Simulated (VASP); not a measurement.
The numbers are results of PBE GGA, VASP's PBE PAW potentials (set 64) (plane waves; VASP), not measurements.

The input files of a VASP run:

### KPOINTS
```
Automatic
0
gamma
 6 6 6
```

### POSCAR
```
CdSe
1.0
  0.0000000000   3.0250000000   3.0250000000
  3.0250000000   0.0000000000   3.0250000000
  3.0250000000   3.0250000000   0.0000000000
Cd Se
1 1
Cartesian
  0.0000000000   0.0000000000   0.0000000000
  1.5125000000   1.5125000000   1.5125000000
```

**INCAR**
```
# general
SYSTEM  = CdSe
PREC    = Normal
ENCUT   = 500
LREAL   = .FALSE.
LASPH   = .TRUE.
NBANDS  = 128

# electronic loop
EDIFF   = 1E-8
NELM    = 1   # most electronic steps
ALGO    = Exact

# smearing
ISMEAR  = 0
SIGMA   = 0.01

# functional
GGA     = PE

# output
LWAVE   = .TRUE.
LCHARG  = .FALSE.

# other
LOPTICS = .TRUE.
```

POTCAR, in this order: Cd_sv_GW Se_GW (PBE.64 set). Program: vasp_std. Read from the step before: WAVECAR.

Output of the run:

**OUTCAR**
```
 ion  position               nearest neighbor table
   1  0.000  0.000  0.000-   2 2.62   2 2.62   2 2.62   2 2.62
   2  0.250  0.250  0.250-   1 2.62   1 2.62   1 2.62   1 2.62
  LATTYP: Found a face centered cubic cell.
 ALAT       =     6.0500000000
 Subroutine PRICEL returns:
 Original cell was already a primitive cell.
 Subroutine GETGRP returns: Found 24 space group operations
The static configuration has the point symmetry T_d .
The dynamic configuration has the point symmetry T_d .
 Subroutine INISYM returns: Found 24 space group operations
 Subroutine IBZKPT returns following result:
 Found     16 irreducible k-points:

 Following reciprocal coordinates:
            Coordinates               Weight
  0.000000  0.000000  0.000000      1.000000
  0.166667  0.000000  0.000000      8.000000
  0.333333  0.000000  0.000000      8.000000
  0.500000  0.000000  0.000000      4.000000
  0.166667  0.166667  0.000000      6.000000
  0.333333  0.166667  0.000000     24.000000
  0.500000  0.166667  0.000000     24.000000
 -0.333333  0.166667  0.000000     24.000000
 -0.166667  0.166667  0.000000     12.000000
  0.333333  0.333333  0.000000      6.000000
  0.500000  0.333333  0.000000     24.000000
 -0.333333  0.333333  0.000000     12.000000
  0.500000  0.500000  0.000000      3.000000
  0.500000  0.333333  0.166667     24.000000
 -0.333333  0.333333  0.166667     24.000000
 -0.333333  0.500000  0.166667     12.000000
   k-points           NKPTS =     16   k-points in BZ     NKDIM =     16   number of bands    NBANDS=    128
   number of dos      NEDOS =    301   number of ions     NIONS =      2
   total plane-waves  NPLWV =  13824
   dimension x,y,z NGX =    24 NGY =   24 NGZ =   24
   dimension x,y,z NGXF=    48 NGYF=   48 NGZF=   48
   ions per type =               1   1
   PREC   = normal    normal or accurate (medium, high low for compatibility)
   ISTART =      1    job   : 0-new  1-cont  2-samecut
   ICHARG =      0    charge: 1-file 2-atom 10-const
   ISPIN  =      1    spin polarized calculation?
   LNONCOLLINEAR =      F non collinear calculations
   LSORBIT =      F    spin-orbit coupling
   INIWAV =      1    electr: 0-lowe 1-rand  2-diag
   ENCUT  =  500.0 eV  36.75 Ry    6.06 a.u.   7.80  7.80  7.80*2*pi/ulx,y,z
   NELM   =      1;   NELMIN=  2; NELMDL=  0     # of ELM steps
   EDIFF  = 0.1E-07   stopping-criterion for ELM
   LREAL  =      F    real-space projection
   NLSPLINE    = F    spline interpolate recip. space projectors
   LMAXMIX     =    2 max onsite mixed and CHGCAR
   VOSKOWN=      0    Vosko Wilk Nusair interpolation
   EDIFFG = 0.1E-06   stopping-criterion for IOM
   NSW    =      0    number of steps for IOM
   NBLOCK =      1;   KBLOCK =      1    inner block; outer block
   IBRION =     -1    ionic relax: 0-MD 1-quasi-New 2-CG
   NFREE  =      0    steps in history (QN), initial steepest desc. (CG)
   ISIF   =      2    stress and relaxation
   ISYM   =      2    0-nonsym 1-usesym 2-fastsym
   TEIN   =    0.0    initial temperature
   TEBEG  =    0.0;   TEEND  =   0.0 temperature during run
   SMASS  =  -3.00    Nose mass-parameter (am)
   PSTRESS=    0.0 pullay stress
   NELECT =      26.0000    total number of electrons
   EFERMI =   0.00;   METHOD = LEGACY
   ISMEAR =     0;   SIGMA  =   0.01  broadening in eV -4-tet -1-fermi 0-gaus
   IALGO  =     90    algorithm
   LDIAG  =      T    sub-space diagonalisation (order eigenvalues)
   IMIX   =      4    mixing-type and parameters
     AMIX     =   0.40;   BMIX     =  1.00
     AMIX_MAG =   1.60;   BMIX_MAG =  1.00
     AMIN     =   0.10
   GGA     = PE    functional components
   VOSKOWN =     0    Vosko Wilk Nusair interpolation
   LHFCALC =     F    Hartree Fock is set to
...
```

**OSZICAR**
```
       N       E                     dE             d eps       ncg     rms          rms(c)
DIA:   1    -0.550975723229E+01   -0.55098E+01    0.00000E+00     0   0.000E+00
   1 F= -.55097572E+01 E0= -.55097572E+01  d E =0.000000E+00
 imaginary and real dielectric function
```

OUTCAR:
```


 plasma frequency squared (from intraband transitions) (eV^2)
  --------------------------------------------------------------------------------------
       0.000       0.000       0.000
       0.000       0.000       0.000
       0.000       0.000       0.000

 plasma frequency squared (from interband transitions, int dw w eps(2)(w)) (eV^2)
  --------------------------------------------------------------------------------------
     560.124       0.000      -0.000       0.000       0.000      -0.000
      -0.000      -0.000     560.124       0.000      -0.000       0.000
       0.000       0.000      -0.000      -0.000     560.124       0.000
```
(Selected blocks of OUTCAR.)

### OUTCAR
```
 val. band max:        2.4561142169   @ k =   0.0000   0.0000   0.0000

 cond. band min:       3.0852477614   @ k =   0.0000   0.0000   0.0000



 k-point     1 :       0.0000    0.0000    0.0000
  band No.  band energies     occupation
      1     -99.2273      2.00000
      2     -60.2967      2.00000
      3     -60.2967      2.00000
      4     -60.2967      2.00000
      5     -10.2257      2.00000
      6      -5.5330      2.00000
      7      -5.5330      2.00000
      8      -5.5330      2.00000
      9      -5.1408      2.00000
     10      -5.1408      2.00000
     11       2.4561      2.00000
     12       2.4561      2.00000
     13       2.4561      2.00000
     14       3.0852      0.00000
     15       8.3963      0.00000
     16       8.3963      0.00000
     17       8.3963      0.00000
     18      12.3027      0.00000
     19      13.5949      0.00000
     20      13.5949      0.00000
     21      14.5375      0.00000
     22      14.5375      0.00000
     23      14.5375      0.00000
     24      16.7949      0.00000
     25      25.8907      0.00000
     26      25.8907      0.00000
     27      25.8907      0.00000
     28      26.3400      0.00000
     29      26.3400      0.00000
     30      26.3400      0.00000
     31      27.0729      0.00000
     32      27.0729      0.00000
     33      27.0729      0.00000
     34      28.8761      0.00000
     35      28.8761      0.00000
     36      33.8246      0.00000
     37      35.3932      0.00000
     38      35.8669      0.00000
     39      35.8669      0.00000
     40      35.8669      0.00000
     41      37.4421      0.00000
     42      37.4421      0.00000
     43      38.8100      0.00000
     44      38.8100      0.00000
     45      38.8100      0.00000
     46      38.9312      0.00000
     47      38.9312      0.00000
     48      38.9312      0.00000
     49      41.0836      0.00000
     50      41.0836      0.00000
     51      41.0836      0.00000
     52      41.3368      0.00000
...
```

This step diagonalises the Hamiltonian once, starting from the orbitals of the step before, to get the empty bands; it does not iterate the density to self-consistency.

The compound is CdSe in the zinc blende structure, whereas wurtzite is the usual form. The cell was not relaxed at this level.
